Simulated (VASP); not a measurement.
**A slab model of F-CC-F chair under graphene, AA'**

Aim: model F-CC-F chair under graphene, AA' by a slab and find how far its highest filled level lies below the vacuum.

Method: PBE with D3(BJ); plane waves and PAW (F, C), in VASP 6.6.1.

### Step 1. The structure

The cell holds 6 atoms: 2 F and 4 C. Its edges and angles: a = 2.487 Å, b = 2.487 Å, c = 24.192 Å, α = 90.0°, β = 90.0°, γ = 120.0°. Vacuum lies along c.

Coordinates:

```cif
data_structure
_symmetry_space_group_name_H-M 'P 1'
_symmetry_Int_Tables_number 1
_cell_length_a 2.4875
_cell_length_b 2.4875
_cell_length_c 24.1917
_cell_angle_alpha 90.000
_cell_angle_beta 90.000
_cell_angle_gamma 120.000
_cell_volume 129.64
loop_
_atom_site_label
_atom_site_type_symbol
_atom_site_fract_x
_atom_site_fract_y
_atom_site_fract_z
_atom_site_occupancy
F1 F 0.66667 0.33333 0.37203 1
F2 F 0.33333 0.66667 0.50293 1
C3 C 0.66667 0.33333 0.42701 1
C4 C 0.33333 0.66667 0.44795 1
C5 C 0.66667 0.33333 0.62797 1
C6 C 0.00000 0.00000 0.62797 1
```

### Step 2. Relaxing the slab

The sheet's cell relaxes in its plane with the atoms, while the vacuum is kept.

Input file INCAR:

```
SYSTEM = C2F
PREC = Normal
ENCUT = 520
EDIFF = 1E-05
NELM = 120
ISMEAR = -1
SIGMA = 0.05
LREAL = .FALSE.
ALGO = Fast
GGA = PE
IVDW = 12
NBANDS = 21
LORBIT = 11
LWAVE = .FALSE.
LCHARG = .FALSE.
KPAR = 2
IBRION = 2
NSW = 40
ISIF = 3
EDIFFG = -0.02
POTIM = 0.4
IDIPOL = 3
LDIPOL = .TRUE.
DIPOL = 0.5 0.5 0.501
LATTICE_CONSTRAINTS = .TRUE. .TRUE. .FALSE.
```

Input file POSCAR:

```
C2F
1.0
    2.4875000000      0.0000000000      0.0000000000
   -1.2437500000      2.1542381919      0.0000000000
    0.0000000000      0.0000000000     24.1916666667
F C
2 4
Direct
    0.6666666667      0.3333333333      0.3720289356
    0.3333333333      0.6666666667      0.5029280055
    0.6666666667      0.3333333333      0.4270065450
    0.3333333333      0.6666666667      0.4479503961
    0.6666666667      0.3333333333      0.6279710644
    0.0000000000      0.0000000000      0.6279710644
```

Input file KPOINTS:

```
Automatic mesh
0
Gamma
18 18 1
0 0 0
```

Potentials, in the order of the species: F and C (PBE family, release 64).

Run with:

```console
> mpirun -np 2 vasp_std
```

Log:

```text
[banner, memory and clock lines left out]
running    2 mpi-ranks, on    1 nodes
 distrk:  each k-point on    1 cores,    2 groups
 distr:  one band on    1 cores,    1 groups

 POSCAR found type information on POSCAR F C
 POSCAR found :  2 types and       6 ions
 LDA part: xc-table for (Slater+PW92), standard interpolation
 POSCAR, INCAR and KPOINTS ok, starting setup
 FFT: planning ... GRIDC
 FFT: planning ... GRID_SOFT
 FFT: planning ... GRID
 WAVECAR not read
 entering main loop
       N       E                     dE             d eps       ncg     rms          rms(c)
DAV:   1     0.262189549838E+03    0.26219E+03   -0.14500E+04  1570   0.121E+03
DAV:   2    -0.224932282266E+02   -0.28468E+03   -0.26927E+03  2257   0.302E+02
DAV:   3    -0.451819359442E+02   -0.22689E+02   -0.22557E+02  1966   0.983E+01
DAV:   4    -0.455497871788E+02   -0.36785E+00   -0.36720E+00  2092   0.140E+01
DAV:   5    -0.455566658923E+02   -0.68787E-02   -0.68761E-02  2170   0.177E+00    0.105E+01
RMM:   6    -0.437969104941E+02    0.17598E+01   -0.21281E+00  1554   0.990E+00    0.580E+00
RMM:   7    -0.432886838398E+02    0.50823E+00   -0.16176E+00  1568   0.799E+00    0.177E+00
RMM:   8    -0.432890613275E+02   -0.37749E-03   -0.15021E-01  1566   0.264E+00    0.635E-01
RMM:   9    -0.432831879503E+02    0.58734E-02   -0.13624E-02  1562   0.800E-01    0.122E-01
RMM:  10    -0.432823108064E+02    0.87714E-03   -0.40148E-03  1614   0.395E-01    0.606E-02
RMM:  11    -0.432814930558E+02    0.81775E-03   -0.25167E-03  1564   0.252E-01    0.505E-02
RMM:  12    -0.432813847784E+02    0.10828E-03   -0.68737E-04  1588   0.130E-01    0.208E-02
RMM:  13    -0.432814155198E+02   -0.30741E-04   -0.22662E-04  1562   0.832E-02    0.194E-02
RMM:  14    -0.432813984285E+02    0.17091E-04   -0.72285E-05  1229   0.442E-02    0.761E-03
RMM:  15    -0.432814895699E+02   -0.91141E-04   -0.38094E-05  1059   0.280E-02    0.362E-03
RMM:  16    -0.432815357389E+02   -0.46169E-04   -0.10126E-05  1032   0.139E-02    0.268E-03
RMM:  17    -0.432815761607E+02   -0.40422E-04   -0.30564E-06   982   0.996E-03    0.120E-03
RMM:  18    -0.432815965047E+02   -0.20344E-04   -0.16893E-06   887   0.761E-03    0.179E-03
RMM:  19    -0.432816078579E+02   -0.11353E-04   -0.99025E-07   692   0.563E-03    0.762E-04
RMM:  20    -0.432816098466E+02   -0.19887E-05   -0.39384E-07   570   0.447E-03
   1 F= -.43864897E+02 E0= -.43864458E+02  d E =-.438649E+02
 curvature:   0.00 expect dE= 0.000E+00 dE for cont linesearch  0.000E+00
 trial: gam= 0.00000 g(F)=  0.539E+00 g(S)=  0.167E+00 ort = 0.000E+00 (trialstep = 0.100E+01)
 search vector abs. value=  0.706E+00
 bond charge predicted
       N       E                     dE             d eps       ncg     rms          rms(c)
DAV:   1    -0.432279551704E+02    0.53653E-01   -0.12847E+02  1684   0.834E+01    0.397E+00
RMM:   2    -0.431967448603E+02    0.31210E-01   -0.32597E+00  1562   0.136E+01    0.171E+00
RMM:   3    -0.432034498861E+02   -0.67050E-02   -0.33599E-01  1568   0.439E+00    0.852E-01
RMM:   4    -0.432049953527E+02   -0.15455E-02   -0.45276E-02  1566   0.167E+00    0.374E-01
RMM:   5    -0.432073308082E+02   -0.23355E-02   -0.13990E-02  1599   0.862E-01    0.114E-01
RMM:   6    -0.432074985662E+02   -0.16776E-03   -0.37838E-03  1581   0.431E-01    0.638E-02
RMM:   7    -0.432075666847E+02   -0.68118E-04   -0.90187E-04  1712   0.188E-01    0.530E-02
RMM:   8    -0.432075463232E+02    0.20361E-04   -0.23293E-04  1478   0.106E-01    0.136E-02
RMM:   9    -0.432076129181E+02   -0.66595E-04   -0.77452E-05  1374   0.564E-02    0.705E-03
RMM:  10    -0.432076436434E+02   -0.30725E-04   -0.15706E-05  1038   0.247E-02    0.319E-03
RMM:  11    -0.432076882990E+02   -0.44656E-04   -0.15307E-05  1033   0.207E-02    0.461E-03
RMM:  12    -0.432076942415E+02   -0.59424E-05   -0.48799E-06   964   0.134E-02
   2 F= -.43766907E+02 E0= -.43765727E+02  d E =0.979905E-01
[... from here on, the cycles between the ionic steps are left out ...]
   3 F= -.43997557E+02 E0= -.43996913E+02  d E =-.132660E+00
   4 F= -.44008133E+02 E0= -.44007503E+02  d E =-.105760E-01
   5 F= -.44019286E+02 E0= -.44018639E+02  d E =-.217285E-01
   6 F= -.44019612E+02 E0= -.44018967E+02  d E =-.325948E-03
   7 F= -.44019649E+02 E0= -.44019003E+02  d E =-.363016E-03
   8 F= -.44019690E+02 E0= -.44019041E+02  d E =-.413650E-04
   9 F= -.44019710E+02 E0= -.44019062E+02  d E =-.611818E-04
  10 F= -.44019753E+02 E0= -.44019105E+02  d E =-.432360E-04
  11 F= -.44019805E+02 E0= -.44019157E+02  d E =-.955587E-04
  12 F= -.44019835E+02 E0= -.44019187E+02  d E =-.295092E-04
  13 F= -.44019916E+02 E0= -.44019269E+02  d E =-.110960E-03
  14 F= -.44020064E+02 E0= -.44019418E+02  d E =-.258340E-03
  15 F= -.44020240E+02 E0= -.44019597E+02  d E =-.434347E-03
  16 F= -.44020272E+02 E0= -.44019631E+02  d E =-.466640E-03
  17 F= -.44020297E+02 E0= -.44019656E+02  d E =-.251757E-04
  18 F= -.44020371E+02 E0= -.44019729E+02  d E =-.985366E-04
  19 F= -.44020517E+02 E0= -.44019876E+02  d E =-.245400E-03
  20 F= -.44020765E+02 E0= -.44020122E+02  d E =-.492579E-03
  21 F= -.44021101E+02 E0= -.44020458E+02  d E =-.829183E-03
  22 F= -.44021205E+02 E0= -.44020560E+02  d E =-.932931E-03
  23 F= -.44021243E+02 E0= -.44020599E+02  d E =-.970663E-03
  24 F= -.44021257E+02 E0= -.44020613E+02  d E =-.984937E-03
  25 F= -.44021253E+02 E0= -.44020609E+02  d E =-.981234E-03
  26 F= -.44021524E+02 E0= -.44020879E+02  d E =-.270341E-03
  27 F= -.44022035E+02 E0= -.44021388E+02  d E =-.781622E-03
  28 F= -.44021837E+02 E0= -.44021187E+02  d E =-.583636E-03
  29 F= -.44022140E+02 E0= -.44021493E+02  d E =-.886722E-03
  30 F= -.44022097E+02 E0= -.44021449E+02  d E =-.843949E-03
  31 F= -.44022150E+02 E0= -.44021502E+02  d E =-.896252E-03
  32 F= -.44022248E+02 E0= -.44021605E+02  d E =-.982699E-04
  33 F= -.44022297E+02 E0= -.44021653E+02  d E =-.147886E-03
 curvature:  -5.01 expect dE=-0.324E-03 dE for cont linesearch -0.365E-05
 ZBRENT: interpolating
 opt :   0.4183  next Energy=   -44.022300 (dE=-0.151E-03)
 bond charge predicted
       N       E                     dE             d eps       ncg     rms          rms(c)
DAV:   1    -0.434629045022E+02   -0.61389E-04   -0.56397E-03  1694   0.564E-01    0.169E-02
RMM:   2    -0.434629050298E+02   -0.52754E-06   -0.74988E-05  1384   0.657E-02
  34 F= -.44022295E+02 E0= -.44021651E+02  d E =-.145920E-03
 curvature:  -4.12 expect dE=-0.282E-03 dE for cont linesearch -0.489E-06
 trial: gam= 0.08550 g(F)=  0.413E-04 g(S)=  0.272E-04 ort =-0.531E-04 (trialstep = 0.587E+00)
 search vector abs. value=  0.233E-03
 reached required accuracy - stopping structural energy minimisation
```

The job ended after 2.6 min (2 MPI ranks of Intel Xeon 6975P-C (Granite Rapids), shared host; peak memory 0.44 GiB; 4.9 min of CPU time).

The logs omit lines about the potential files and the build; timing stands in the text.

Parts of OUTCAR (step 2):

```text
ion  position               nearest neighbor table
   1  0.667  0.333  0.372-   3 1.33
   2  0.333  0.667  0.503-   4 1.33
   3  0.667  0.333  0.427-   1 1.33   4 1.52   4 1.52   4 1.52
   4  0.333  0.667  0.448-   2 1.33   3 1.52   3 1.52   3 1.52
   5  0.667  0.333  0.628-   6 1.44   6 1.44   6 1.44
   6  0.000  0.000  0.628-   5 1.44   5 1.44   5 1.44

  LATTYP: Found a hexagonal cell.
 ALAT       =     2.4875000000
 C/A-ratio  =     9.7252931323

 Subroutine GETGRP returns: Found  6 space group operations
 (whereof  6 operations were pure point group operations)

The static configuration has the point symmetry C_3v.

 Found     37 irreducible k-points:

   k-points           NKPTS =     37   k-points in BZ     NKDIM =     37   number of bands    NBANDS=     21

   dimension x,y,z NGX =    14 NGY =   14 NGZ =  140
   dimension x,y,z NGXF=    28 NGYF=   28 NGZF=  280

   ENCUT  =  520.0 eV  38.22 Ry    6.18 a.u.   4.63  4.63 44.98*2*pi/ulx,y,z

   NELECT =      30.0000    total number of electrons

 k-points in reciprocal lattice and weights: Automatic mesh
   0.00000000  0.00000000  0.00000000       0.003
   0.05555556 -0.00000000  0.00000000       0.019
   0.11111111 -0.00000000  0.00000000       0.019
   0.16666667 -0.00000000  0.00000000       0.019
   0.22222222 -0.00000000  0.00000000       0.019
   0.27777778 -0.00000000  0.00000000       0.019
   0.33333333 -0.00000000  0.00000000       0.019
   0.38888889 -0.00000000  0.00000000       0.019
   0.44444444 -0.00000000  0.00000000       0.019
[...]
0.33333333  0.27777778  0.00000000       0.037
   0.33333333  0.33333333  0.00000000       0.006

 Edisp (eV)   -0.55945

 dipolmoment           0.000000      0.000000     -0.009897 electrons x Angstroem

 average (electrostatic) potential at core
       1 -83.6045       2 -83.6521       3 -59.8872       4 -59.8911       5 -56.4662
       6 -56.4662

 E-fermi :  -0.9577

 k-point     1 :       0.0000    0.0000    0.0000
  band No.  band energies     occupation
    ...
     12      -3.9603      2.00000
     13      -3.9603      2.00000
     14      -3.9486      2.00000
     15      -3.9485      2.00000
     16      -0.9887      1.30021
     17       2.8992      0.00000
     18       3.6154      0.00000
     19       3.7869      0.00000
     20       3.7870      0.00000
     21       3.9353      0.00000

 k-point     2 :       0.0556   -0.0000    0.0000
  band No.  band energies     occupation
    ...
     11      -6.7455      2.00000
     12      -4.2515      2.00000
     13      -4.1716      2.00000
     14      -4.1055      2.00000
     15      -4.0311      2.00000
     16      -0.8127      0.10439
     17       2.9930      0.00000
     18       3.6978      0.00000
     19       3.8362      0.00000
     20       4.0165      0.00000
    ...

 k-point     3 :       0.1111   -0.0000    0.0000
  band No.  band energies     occupation
    ...
     11      -6.7886      2.00000
     12      -5.0483      2.00000
     13      -4.7225      2.00000
     14      -4.4919      2.00000
     15      -4.2411      2.00000
     16      -0.4053      0.00003
     17       3.2716      0.00000
     18       3.8471      0.00000
     19       4.0674      0.00000
     20       4.3294      0.00000
    ...

 Edisp (eV)   -0.55939

  Total      -0.04602    -0.04602    -0.18478    -0.00000    -0.00000     0.00000
  in kB      -0.55252    -0.55252    -2.21849    -0.00000    -0.00000     0.00000
  external pressure =       -1.11 kB  Pullay stress =        0.00 kB

  energy-cutoff  :      520.00
  volume of cell :      133.44
      direct lattice vectors                 reciprocal lattice vectors
     2.523787253  0.000000000  0.000000000     0.396229911  0.228763446  0.000000000
    -1.261893627  2.185663875  0.000000000    -0.000000000  0.457526892  0.000000000
     0.000000000  0.000000000 24.191666667     0.000000000  0.000000000  0.041336548

 POSITION                                       TOTAL-FORCE (eV/Angst)
 -----------------------------------------------------------------------------------
      1.26189      0.72855      8.90543         0.000000      0.000000      0.018337
     -0.00000      1.45711     12.16460         0.000000     -0.000000     -0.018853
      1.26189      0.72855     10.28866        -0.000000      0.000000      0.013435
     -0.00000      1.45711     10.78025        -0.000000      0.000000     -0.014039
      1.26189      0.72855     15.28886         0.000000      0.000000      0.000501
     -1.26189      2.18566     15.28886        -0.000000      0.000000      0.000619
 -----------------------------------------------------------------------------------
    total drift:                                0.000005      0.000001      0.004651

  FREE ENERGIE OF THE ION-ELECTRON SYSTEM (eV)
  ---------------------------------------------------
  free  energy   TOTEN  =       -44.0222954621 eV

  energy  without entropy=      -44.0210068103  energy(sigma->0) =      -44.02165114

 reached required accuracy - stopping structural energy minimisation

 vacuum level on the upper side and lower side of the slab         3.242         3.572

 total charge
# of ion       s       p       d       tot
------------------------------------------
    1        1.756   4.360   0.000   6.116
    2        1.756   4.362   0.000   6.118
    3        0.834   1.684   0.000   2.517
    4        0.834   1.683   0.000   2.517
    5        0.847   1.719   0.000   2.566
    6        0.847   1.719   0.000   2.566
--------------------------------------------------
tot          6.874  15.527   0.000  22.400

[... 3 further parts left out ...]
```

The run keeps the 6 symmetry operations of its start, so it cannot find a distortion of lower symmetry.

Step by step (22 of 34):

| step | energy less that of the first step (eV) | largest force (eV/Å) | pressure (GPa) | volume (Å³) |
| --- | --- | --- | --- | --- |
| 1 | 0.0000 | 2.2040 | 5.50 | 129.64 |
| 3 | -0.1327 | 0.9196 | 1.55 | 132.05 |
| 4 | -0.1432 | 0.6022 | -1.15 | 134.77 |
| 6 | -0.1547 | 0.0891 | 0.08 | 133.35 |
| 7 | -0.1548 | 0.0474 | 0.04 | 133.42 |
| 9 | -0.1548 | 0.0213 | 0.05 | 133.36 |
| 10 | -0.1549 | 0.0319 | 0.00 | 133.38 |
| 12 | -0.1549 | 0.0467 | -0.07 | 133.43 |
| 14 | -0.1552 | 0.0561 | -0.04 | 133.43 |
| 15 | -0.1553 | 0.1129 | 0.00 | 133.43 |
| 17 | -0.1554 | 0.1364 | 0.02 | 133.43 |
| 18 | -0.1555 | 0.1295 | 0.02 | 133.42 |
| 20 | -0.1559 | 0.0813 | 0.06 | 133.40 |
| 21 | -0.1562 | 0.0731 | 0.11 | 133.36 |
| 23 | -0.1563 | 0.0956 | 0.16 | 133.33 |
| 25 | -0.1564 | 0.1008 | 0.18 | 133.32 |
| 26 | -0.1566 | 0.0769 | 0.13 | 133.34 |
| 28 | -0.1569 | 0.1257 | -0.28 | 133.53 |
| 29 | -0.1572 | 0.0876 | -0.09 | 133.44 |
| 31 | -0.1573 | 0.0936 | -0.13 | 133.46 |
| 32 | -0.1574 | 0.0691 | -0.10 | 133.44 |
| 34 | -0.1574 | 0.0189 | -0.11 | 133.44 |

```
cell as run  before  after  change
      a (Å)   2.487  2.524  +1.5 %
      b (Å)   2.487  2.524  +1.5 %
```

The atoms that moved most (Å, along periodic axes as changes of fractional coordinates times the final cell, across vacuum about the mean position):

```csv
atom,dx,dy,dz,length
C6,0.000,0.000,0.097,0.097
C5,0.000,0.000,0.097,0.097
F1,0.000,0.000,-0.095,0.095
C4,0.000,0.000,-0.056,0.056
C3,0.000,0.000,-0.041,0.041
```

Final coordinates:

```xyz
6
Lattice="2.5238 0.0000 0.0000 -1.2619 2.1857 0.0000 0.0000 0.0000 24.1917" Properties=species:S:1:pos:R:3
F     1.2619    0.7286    8.9054
F     0.0000    1.4571   12.1646
C     1.2619    0.7286   10.2887
C     0.0000    1.4571   10.7803
C     1.2619    0.7286   15.2889
C     0.0000    0.0000   15.2889
```

This step gave:

* electronic cycles: 187
* electrons: 30
* free energy (TOTEN): -44.02 eV
* energy at zero smearing: -44.02 eV
* Fermi energy: -0.9577 eV
* labelled metallic, from the levels on this mesh: yes
* dipole moment: 0, 0, -0.009897 e·Å

The run ended after 34 ionic steps, 0.157 eV below its first step, once forces and stress met EDIFFG = -0.02.

Only the dipole across the slab is computed (IDIPOL = 3); zeros along the plane are no results.

(Continued in part 2 of 3.)

[Lines on the potential files, build, host, timing and source positions are cut from VASP's logs without a mark.]

[Logs are printed without paths, hosts, clocks, repeated set-up lines and the standing remarks that a program may print on its own settings, such as how far it seeks lower states.]

[Hosts, paths, dates, database ids (printed as entryN), source tags and the programs' standing remarks are cut or masked in the printed files.]

[In band tables of VASP the shares of atoms and orbitals are scaled to a sum of 1 inside the atoms' spheres.]

[Runs that stopped without an error message from VASP are left out.]

[VASP counts the dipole in electrons times Å, so a positive number points the physical dipole along −c.]
